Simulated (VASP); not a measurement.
All values below come from PBEsol GGA, VASP's PBE PAW potentials (set 64) (plane waves; VASP).

The input files of a VASP run:

KPOINTS:
```
Automatic mesh
0
Gamma
14 14 14
0 0 0
```

File POSCAR:
```
TaC
1
   -0.0000000000     2.1670848364     2.1670848364
    2.1670848364     0.0000000000     2.1670848364
    2.1670848364     2.1670848364     0.0000000000
Ta C
1 1
Direct
  0.0000000000   1.0000000000   0.0000000000
  0.5000000000   0.5000000000   0.5000000000
```

### INCAR
```
ALGO=Normal
EDIFF=1E-6
EDIFFG=-0.02
ENCUT=620
GGA=PS
IBRION=2
ISIF=3
ISMEAR=1
LASPH=T
LCHARG=F
LMAXMIX=6
LREAL=F
LWAVE=F
NELM=100
NSW=40
PREC=Accurate
PSTRESS=300
SIGMA=0.1
SYSTEM=TaC
```

POTCAR, in this order: Ta_pv C (PBE.64 set). Program: vasp_std.

The run wrote:

### OSZICAR
```
       N       E                     dE             d eps       ncg     rms          rms(c)
DAV:   1     0.873290241878E+02    0.87329E+02   -0.92938E+03  2288   0.155E+03
DAV:   2    -0.232207643576E+02   -0.11055E+03   -0.10587E+03  2644   0.350E+02
DAV:   3    -0.265785871116E+02   -0.33578E+01   -0.32985E+01  2923   0.541E+01
DAV:   4    -0.266237129923E+02   -0.45126E-01   -0.44867E-01  2641   0.561E+00
DAV:   5    -0.266243681319E+02   -0.65514E-03   -0.65503E-03  2864   0.547E-01    0.297E+01
DAV:   6    -0.234634689109E+02    0.31609E+01   -0.13435E+01  2468   0.310E+01    0.121E+01
DAV:   7    -0.234086980530E+02    0.54771E-01   -0.25384E-01  2489   0.490E+00    0.684E+00
DAV:   8    -0.233805638341E+02    0.28134E-01   -0.47033E-02  2455   0.194E+00    0.305E-01
DAV:   9    -0.233797397929E+02    0.82404E-03   -0.63146E-03  2624   0.535E-01    0.141E-01
DAV:  10    -0.233795934966E+02    0.14630E-03   -0.88647E-04  2540   0.319E-01    0.231E-02
DAV:  11    -0.233795876266E+02    0.58701E-05   -0.26095E-05  2642   0.622E-02    0.151E-02
DAV:  12    -0.233795865207E+02    0.11059E-05   -0.36661E-06  2496   0.211E-02    0.484E-03
DAV:  13    -0.233795864397E+02    0.81028E-07   -0.11382E-07  1234   0.454E-03
   1 F= -.19568328E+02 E0= -.19568334E+02  d E =-.195683E+02
```

**OUTCAR**
```
------------------------ aborting loop because EDIFF is reached ----------------------------------------
  FORCE on cell =-STRESS in cart. coord.  units (eV):
  Direction    XX          YY          ZZ          XY          YZ          ZX
  --------------------------------------------------------------------------------------
  Total        3.8091401      3.8091401      3.8091401      0.0000000     -0.0000000     -0.0000000
  in kB      299.8332541    299.8332541    299.8332541      0.0000000     -0.0000000     -0.0000000
  external PRESSURE =      -0.1667459 kB  Pullay stress =     300.0000000 kB
  volume of cell :       20.35
      direct lattice vectors                 reciprocal lattice vectors
     0.000000000  2.167084836  2.167084836    -0.230724701  0.230724701  0.230724701
     2.167084836  0.000000000  2.167084836     0.230724701 -0.230724701  0.230724701
     2.167084836  2.167084836  0.000000000     0.230724701  0.230724701 -0.230724701
  FREE ENERGIE OF THE ION-ELECTRON SYSTEM (eV)
  ---------------------------------------------------
  free  energy   TOTEN  =       -23.3795864397 eV

  energy  without entropy=      -23.3796045490  energy(sigma->0) =      -23.37959248
  enthalpy is  TOTEN    =       -19.5683279231 eV   P V=        3.8112585166

 reached required accuracy - stopping structural energy minimisation
```
(Selected blocks of OUTCAR.)

OUTCAR:
```
 val. band max:        9.1458397203   @ k =   0.5000   0.2143   0.0000

 cond. band min:       9.2169904065   @ k =   0.1429   0.0714   0.0000


 Fermi energy:         9.1966095316

 k-point     1 :       0.0000    0.0000    0.0000
  band No.  band energies     occupation
      1     -25.6354      2.00000
      2     -25.6354      2.00000
      3     -25.6354      2.00000
      4      -6.2761      2.00000
      5       7.5782      2.00000
      6       7.5782      2.00000
      7       7.5782      2.00000
      8       8.5993      2.00000
      9       8.5993      2.00000
     10       8.5993      2.00000
     11       9.8347     -0.00000

 k-point     2 :       0.0714    0.0000    0.0000
  band No.  band energies     occupation
      1     -25.6882      2.00000
      2     -25.6404      2.00000
      3     -25.6404      2.00000
      4      -6.1111      2.00000
      5       6.8227      2.00000
      6       7.2332      2.00000
      7       7.2332      2.00000
      8       8.1447      2.00000
      9       8.1447      2.00000
     10       9.0528      2.06062
     11      10.9541     -0.00000

 k-point     3 :       0.1429    0.0000    0.0000
  band No.  band energies     occupation
      1     -25.8334      2.00000
      2     -25.6544      2.00000
      3     -25.6544      2.00000
      4      -5.6357      2.00000
      5       5.5613      2.00000
      6       6.1361      2.00000
      7       6.1361      2.00000
      8       8.4496      2.00000
      9       8.4496      2.00000
     10       9.5544     -0.00001
     11      12.6855      0.00000

 k-point     4 :       0.2143    0.0000    0.0000
  band No.  band energies     occupation
      1     -26.0368      2.00000
      2     -25.6744      2.00000
      3     -25.6744      2.00000
      4      -4.9037      2.00000
      5       4.2224      2.00000
      6       5.0927      2.00000
      7       5.0927      2.00000
      8       9.1274      1.91420
      9       9.1274      1.91420
...
```

Unless said otherwise, spin-orbit coupling is left out, though it shifts the bands of the heavy elements here.

The compound is TaC in the rock salt structure. It was relaxed first under an external pressure of 30 GPa. The electron count is odd and the run is not spin-polarised, which forces a metal.
